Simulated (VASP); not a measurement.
Input for VASP

**INCAR**
```
# general
SYSTEM  = ZrSe2
PREC    = Accurate
ENCUT   = 400
LREAL   = F
LASPH   = T

# electronic loop
EDIFF   = 1E-6
NELM    = 100
ALGO    = Normal
LMAXMIX = 4
LMIXTAU = T

# smearing
ISMEAR  = 0
SIGMA   = 0.05

# functional
METAGGA = R2SCAN

# ions
IBRION  = 2
NSW     = 60
ISIF    = 3
EDIFFG  = -0.02

# output
LWAVE   = F
LCHARG  = F
```

### POSCAR
```
ZrSe2
1
    1.8751738649    -3.2478966312    -0.0000000000
    1.8751738649     3.2478966312     0.0000000000
    0.0000000000     0.0000000000     6.1563761000
Zr Se
1 2
Direct
  0.0000000000   1.0000000000   0.0000000000
  0.3333330000   0.6666670000   0.2558871914
  0.6666670000   0.3333330000   0.7441128086
```

File KPOINTS:
```
Automatic mesh
0
gamma
  6 6 4
```

POTCAR, in this order: Zr_sv Se (PBE.64 set). Program: vasp_std.

Question: Translate this r2SCAN calculation to the unnamed code.

Answer: One equivalent input (not run):
Unnamed-code input:
```yaml
crystal:
  lattice:
    - [1.8751739, -3.2478966, 0.0000000]
    - [1.8751739, 3.2478966, 0.0000000]
    - [0.0000000, 0.0000000, 6.1563761]
  atoms:
    - { symbol: Zr, position: [0.0000000, 1.0000000, 0.0000000] }
    - { symbol: Se, position: [0.3333330, 0.6666670, 0.2558872] }
    - { symbol: Se, position: [0.6666670, 0.3333330, 0.7441128] }
kpoints:
  mp_grid: { grid: [6, 6, 4] }
hamiltonian:
  xc: r2scan
  pseudopotentials: { kind: paw }
scf:
  occupations: { method: gaussian, width: 0.05 }
  max_iter: 100
relax:
  max_steps: 60
  f_tol: 0.02
  cell: {}
output: { forces: true, stress: true, eigenvalues: true }
```
Limits of the translation: each code has its own PAW files, so the cut-off isn't converted (ENCUT is set for VASP's; basis.ecutwfc is left out, and the unnamed code then takes the one that its files recommend); the unnamed code stops its SCF on the density residual and VASP on the energy change (EDIFF).

The compound is ZrSe2 in the 1T layered structure. This run relaxes it. Symmetry was kept, so distortions that lower it aren't found. The start is the result of an earlier pass.
